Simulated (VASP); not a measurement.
Input:

```
CELL_PARAMETERS angstrom
      4.55356     0.00000     0.00000
      0.00000     4.55356     0.00000
      0.00000     0.00000     2.92366
ATOMIC_POSITIONS crystal
  Ti 0.00000 0.00000 0.00000
  Ti 0.50000 0.50000 0.50000
  O  0.30400 0.30400 0.00000
  O  0.80400 0.19600 0.50000
  O  0.19600 0.80400 0.50000
  O  0.69600 0.69600 0.00000
```

Computed with LDA (Ceperley-Alder, Perdew-Zunger), VASP's LDA PAW potentials (set 64) (plane waves; VASP). Numerical set-up: 520 eV cut-off, 6×6×8 Γ-centred mesh, tetrahedra with Blöchl corrections, potentials Ti_sv O.

Task: Tabulate the total density of states (states/eV per cell) against energy (eV; zero at the valence-band maximum or, without a gap, the Fermi level), from below the valence band up to the conduction-band edge.

Result: 
```
E (eV) | DOS (states/eV)
    -9.92 |  0.00
    -9.71 |  0.00
    -9.51 |  0.00
    -9.30 |  0.00
    -9.20 |  0.00
    -8.99 |  0.00
    -8.79 |  0.00
    -8.58 |  0.00
    -8.38 |  0.00
    -8.17 |  0.00
    -7.96 |  0.00
    -7.76 |  0.00
    -7.66 |  0.00
    -7.45 |  0.00
    -7.24 |  0.00
    -7.04 |  0.00
    -6.83 |  0.00
    -6.63 |  0.00
    -6.42 |  0.00
    -6.22 |  0.00
    -6.11 |  0.00
    -5.91 |  0.05
    -5.70 | ### 0.74
    -5.50 | ####### 1.64
    -5.29 | ########## 2.37
    -5.09 | ########################## 6.45
    -4.88 | ######################### 6.06
    -4.68 | ###################### 5.42
    -4.57 | ########################## 6.41
    -4.37 | ########################## 6.34
    -4.16 | ##################### 5.16
    -3.96 | ################ 3.79
    -3.75 | ############### 3.54
    -3.55 | ################ 3.95
    -3.34 | ################ 3.86
    -3.13 | ################ 3.94
    -3.03 | ################# 4.21
    -2.83 | ################## 4.43
    -2.62 | ######################### 6.17
    -2.41 | #################### 4.77
    -2.21 | ##################### 5.17
    -2.00 | ####################### 5.68
    -1.80 | ##################### 5.17
    -1.59 | ###################### 5.35
    -1.49 | ################# 4.10
    -1.28 | #################### 4.98
    -1.08 | ####################### 5.57
    -0.87 | #################### 4.80
    -0.67 | ####### 1.80
    -0.46 | #### 1.07
    -0.26 | ## 0.55
    -0.05 |  0.09
     0.05 |  0.01
     0.26 |  0.00
     0.46 |  0.00
     0.67 |  0.00
     0.87 |  0.00
     1.08 |  0.00
     1.28 |  0.00
     1.49 |  0.00
     1.59 |  0.00
     1.80 |  0.00
```
Within 2 eV below the valence-band maximum the largest weight inside VASP's projection spheres is O p.

The compound is TiO2 in the rutile structure. It was relaxed first.
